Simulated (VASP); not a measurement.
OSZICAR of a VASP run on Mn₃Sn (space group P6_3/mmc):

**OSZICAR**
```
       N       E                     dE             d eps       ncg     rms          rms(c)
DAV:   1     0.130392201539E+04    0.13039E+04   -0.47784E+04 13976   0.212E+03
DAV:   2     0.101963682677E+03   -0.12020E+04   -0.11671E+04 13600   0.627E+02
DAV:   3    -0.580908991325E+02   -0.16005E+03   -0.14712E+03 13732   0.214E+02
DAV:   4    -0.672822519929E+02   -0.91914E+01   -0.89121E+01 15456   0.550E+01
DAV:   5    -0.675497468465E+02   -0.26749E+00   -0.26664E+00 16032   0.102E+01    0.291E+01
DAV:   6    -0.620865200713E+02    0.54632E+01   -0.77028E+01 14248   0.503E+01    0.150E+01
DAV:   7    -0.605250802395E+02    0.15614E+01   -0.10957E+01 14116   0.218E+01    0.671E+00
DAV:   8    -0.605273633341E+02   -0.22831E-02   -0.64461E-01 15084   0.357E+00    0.301E+00
DAV:   9    -0.604982004933E+02    0.29163E-01   -0.83848E-02 15340   0.155E+00    0.994E-01
DAV:  10    -0.604951807736E+02    0.30197E-02   -0.12520E-02 14844   0.707E-01    0.441E-01
DAV:  11    -0.604939852485E+02    0.11955E-02   -0.15469E-03 16136   0.235E-01    0.142E-01
DAV:  12    -0.604940319574E+02   -0.46709E-04   -0.14538E-04 14160   0.793E-02    0.568E-02
DAV:  13    -0.604940335171E+02   -0.15596E-05   -0.16994E-05 16344   0.282E-02    0.209E-02
DAV:  14    -0.604940254212E+02    0.80959E-05   -0.29700E-06 14184   0.108E-02    0.592E-03
DAV:  15    -0.604940252037E+02    0.21746E-06   -0.43310E-07 12072   0.436E-03    0.133E-03
DAV:  16    -0.604940253326E+02   -0.12889E-06   -0.53531E-08  7188   0.190E-03    0.544E-04
DAV:  17    -0.604940251165E+02    0.21612E-06   -0.13969E-08  7044   0.886E-04    0.235E-04
DAV:  18    -0.604940250470E+02    0.69473E-07   -0.48035E-09  7004   0.511E-04
   1 F= -.63730153E+02 E0= -.63730153E+02  d E =0.000000E+00  mag=    10.1591
```

**Question.** Which electronic solver shows in the log?

**Answer.** It is blocked Davidson (ALGO = Normal, or the opening steps of other solvers). The INCAR had ALGO = Normal.

**Question.** How was spin treated?

**Answer.** Collinear spin (ISPIN = 2): the summary line carries one mag value, 10.16 μB in the cell. The Mn moments are all parallel (1.69 μB each), a ferromagnetic order. Real Mn₃Sn is a noncollinear antiferromagnet, which a collinear run can't describe, so this energy isn't that of its ground state.

**Question.** Can the final energy be trusted as converged?

**Answer.** The calculation finished and met its thresholds. It stopped with EDIFF = 1E-7, NELM = 100 (PBE GGA with D3 dispersion (Becke-Johnson damping), plane waves, VASP's PBE PAW potentials (set 64)).

The structure comes from a measured Mn3Sn entry (P6_3/mmc) of the Crystallography Open Database, whose conditions weren't checked. It was relaxed first, which changed the volume by -15 %. So large a shrinkage shouldn't be read as a prediction for the real, noncollinear antiferromagnet.
